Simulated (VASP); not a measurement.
Input for VASP

KPOINTS:
```
Automatic mesh
0
Gamma
10 10 5
0 0 0
```

POSCAR:
```
Sc
1
    1.6550000000    -2.8665440000     0.0000000000
    1.6550000000     2.8665440000     0.0000000000
    0.0000000000     0.0000000000     5.2700000000
Sc
2
Direct
  0.3608654730   0.7116420799   0.2500000000
  0.6666670000   0.3333330000   0.7500000000
```

**INCAR**
```
SYSTEM = Sc
PREC = Accurate
ENCUT = 400
EDIFF = 1E-6
NELM = 100
ALGO = Normal
LREAL = .FALSE.
LASPH = .TRUE.
ISMEAR = 1
SIGMA = 0.1
GGA = PE
LMAXMIX = 4
LWAVE = .FALSE.
LCHARG = .FALSE.
ISIF = 2
IBRION = 2
NSW = 2
EDIFFG = -0.01
```

POTCAR, in this order: Sc_sv (PBE.64 set). Program: vasp_std.

The resulting files:

### standard output
```
 POSCAR found type information on POSCAR Sc
 POSCAR found :  1 types and       2 ions
 Reading from existing POTCAR
 Reading from existing POTCAR
 LDA part: xc-table for (Slater+PW92), standard interpolation
 POSCAR, INCAR and KPOINTS ok, starting setup
 WAVECAR not read
 entering main loop
       N       E                     dE             d eps       ncg     rms          rms(c)
DAV:   1     0.345296453595E+03    0.34530E+03   -0.99669E+03  4744   0.127E+03
DAV:   2     0.528081339819E+01   -0.34002E+03   -0.33547E+03  6376   0.658E+02
DAV:   3    -0.136125286985E+02   -0.18893E+02   -0.18316E+02  7753   0.168E+02
DAV:   4    -0.138975005317E+02   -0.28497E+00   -0.28334E+00  7180   0.200E+01
DAV:   5    -0.139020905562E+02   -0.45900E-02   -0.45747E-02  7779   0.244E+00    0.750E+00
DAV:   6    -0.126490398090E+02    0.12531E+01   -0.29376E+00  5863   0.221E+01    0.224E+00
DAV:   7    -0.124882159002E+02    0.16082E+00   -0.73773E-01  6199   0.100E+01    0.893E-01
DAV:   8    -0.124782914897E+02    0.99244E-02   -0.33667E-02  6451   0.270E+00    0.264E-01
DAV:   9    -0.124764069436E+02    0.18845E-02   -0.10782E-02  6166   0.123E+00    0.236E-02
DAV:  10    -0.124764233193E+02   -0.16376E-04   -0.14999E-04  7735   0.186E-01    0.811E-03
DAV:  11    -0.124764198750E+02    0.34443E-05   -0.25308E-06  4733   0.198E-02    0.282E-03
DAV:  12    -0.124764218149E+02   -0.19399E-05   -0.91550E-07  4328   0.156E-02    0.123E-03
DAV:  13    -0.124764214852E+02    0.32966E-06   -0.14683E-07  3537   0.756E-03
   1 F= -.12476421E+02 E0= -.12475755E+02  d E =-.124764E+02
 curvature:   0.00 expect dE= 0.000E+00 dE for cont linesearch  0.000E+00
 trial: gam= 0.00000 g(F)=  0.239E-02 g(S)=  0.000E+00 ort = 0.000E+00 (trialstep = 0.100E+01)
 search vector abs. value=  0.239E-02
 bond charge predicted
       N       E                     dE             d eps       ncg     rms          rms(c)
DAV:   1    -0.124760806355E+02    0.34118E-03   -0.54182E-01  5928   0.205E+01    0.850E-02
DAV:   2    -0.124785377384E+02   -0.24571E-02   -0.27095E-02  4830   0.171E+00    0.249E-02
DAV:   3    -0.124786363073E+02   -0.98569E-04   -0.10500E-03  7998   0.364E-01    0.217E-02
DAV:   4    -0.124786381206E+02   -0.18133E-05   -0.20523E-05  6050   0.127E-01    0.638E-03
DAV:   5    -0.124786381425E+02   -0.21852E-07   -0.93664E-07  4049   0.193E-02
   2 F= -.12478638E+02 E0= -.12477853E+02  d E =-.221666E-02
 ZBRENT: can't locate minimum, use default step
 trial-energy change:   -0.002217  1 .order   -0.002222   -0.002387   -0.002057
 step:   4.0000(harm=  7.2507)  dis= 0.02783  next Energy=   -12.485074 (dE=-0.865E-02)
```

OUTCAR:
```
------------------------ aborting loop because EDIFF is reached ----------------------------------------
  FORCE on cell =-STRESS in cart. coord.  units (eV):
  Direction    XX          YY          ZZ          XY          YZ          ZX
  --------------------------------------------------------------------------------------
  Total       -0.0372120     -0.1342004     -0.5119171      0.1264116      0.0000000      0.0000000
  in kB       -1.1923288     -4.2999873    -16.4026102      4.0504225      0.0000000      0.0000000
  external PRESSURE =      -7.2983087 kB  Pullay stress =       0.0000000 kB
  volume of cell :       50.00
      direct lattice vectors                 reciprocal lattice vectors
     1.655000000 -2.866544000  0.000000000     0.302114804 -0.174426068  0.000000000
     1.655000000  2.866544000  0.000000000     0.302114804  0.174426068  0.000000000
     0.000000000  0.000000000  5.270000000     0.000000000  0.000000000  0.189753321
 POSITION                                       TOTAL-FORCE (eV/Angst)
 -----------------------------------------------------------------------------------
      1.76804      1.00249      1.31750        -0.124602     -0.053459      0.000000
      1.66196     -0.95249      3.95250         0.124602      0.053459      0.000000
 -----------------------------------------------------------------------------------
    total drift:                                0.000003     -0.000003      0.000000
  FREE ENERGIE OF THE ION-ELECTRON SYSTEM (eV)
  ---------------------------------------------------
  free  energy   TOTEN  =       -12.4786381425 eV

  energy  without entropy=      -12.4762840565  energy(sigma->0) =      -12.47785345
```
(Selected blocks of OUTCAR.)

Read input and log: which fault does this run have?
A) Methfessel-Paxton smearing was used on a material with a gap
B) a metal was run with a tiny SIGMA on a coarse mesh
C) molecular dynamics (IBRION = 0) was asked for without POTIM
D) NSW is too small for the relaxation to finish

D, NSW is too small for the relaxation to finish. Convergence was not reached. Against the sound run, the energy per atom (σ→0) rises by 0.003 eV/atom; the pressure increases by 0.04 GPa; the largest force rises by 0.133 eV/Å.

To mend it, set NSW = 40.

The mended run (PBE GGA, plane waves, VASP's PBE PAW potentials (set 64)) converges, and its OSZICAR ends with
```
   5 F= -.12485909E+02 E0= -.12484608E+02  d E =-.948797E-02
```

The compound is Sc in the hcp structure. In the starting cell atoms are displaced from their ideal sites.
